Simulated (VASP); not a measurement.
OSZICAR of a VASP run on MnF2 (atoms displaced from the space group 136 structure):

File OSZICAR:
```
       N       E                     dE             d eps       ncg     rms          rms(c)
DAV:   1     0.428400565985E+03    0.42840E+03   -0.20841E+04  2236   0.996E+02
DAV:   2    -0.928966910756E+01   -0.43769E+03   -0.41400E+03  2244   0.356E+02
DAV:   3    -0.392085221831E+02   -0.29919E+02   -0.29667E+02  2196   0.104E+02
DAV:   4    -0.395298254913E+02   -0.32130E+00   -0.32081E+00  2212   0.114E+01
DAV:   5    -0.395332979683E+02   -0.34725E-02   -0.34721E-02  2176   0.118E+00    0.250E+01
DAV:   6    -0.403504605028E+02   -0.81716E+00   -0.84991E+00  2256   0.218E+01    0.183E+01
DAV:   7    -0.397916358873E+02    0.55882E+00   -0.70460E-01  2144   0.800E+00    0.928E+00
DAV:   8    -0.399497852674E+02   -0.15815E+00   -0.36959E-01  2324   0.751E+00    0.426E+00
DAV:   9    -0.407478668872E+02   -0.79808E+00   -0.93505E-02  2192   0.344E+00    0.272E-01
DAV:  10    -0.407489229154E+02   -0.10560E-02   -0.11018E-02  2128   0.710E-01    0.264E-01
DAV:  11    -0.407494041663E+02   -0.48125E-03   -0.34635E-04  2232   0.137E-01    0.119E-01
DAV:  12    -0.407493495405E+02    0.54626E-04   -0.44013E-05  2292   0.608E-02    0.548E-02
DAV:  13    -0.407493949047E+02   -0.45364E-04   -0.19906E-05  2408   0.501E-02    0.140E-02
DAV:  14    -0.407493984597E+02   -0.35550E-05   -0.89644E-06  1948   0.208E-02    0.403E-03
DAV:  15    -0.407493983870E+02    0.72753E-07   -0.68111E-07  1064   0.550E-03
   1 F= -.40749398E+02 E0= -.40749398E+02  d E =-.387871E-26  mag=    10.0000
```

Q: Which electronic solver shows in the log?

A: It is blocked Davidson (ALGO = Normal, or the opening steps of other solvers). The INCAR had ALGO = Normal.

Q: How was spin treated?

A: Collinear spin (ISPIN = 2): the summary line carries one mag value, 10.00 μB in the cell.

Q: Can the final energy be trusted as converged?

A: Only the electronic loop converged. The energy itself can't be trusted as converged in the basis: the cutoff of 240 eV is far too low for fluorine's PAW potential (the base run has 400 eV). The loop stopped with EDIFF = 1E-6, NELM = 100 (LDA (Ceperley-Alder, Perdew-Zunger) + U (Dudarev), plane waves, VASP's LDA PAW potentials (set 64)).   The run has a spin-polarised start. It ended ferromagnetic, whereas MnF2's ground state is antiferromagnetic. Other spin orders were not tried in this run.

The structure comes from a computed database's MnF2 entry; how it stands against other phases isn't given here. The cell was not relaxed at this level, atoms are displaced from their ideal sites. The k-mesh is coarse (spacing up to 0.63 per Å, 2π included), so the numbers may not be converged in it. The run is one of a series of settings (ENCUT = 240, KPOINTS 3×3×3 Γ-centred mesh against the base run), some of them coarse on purpose.
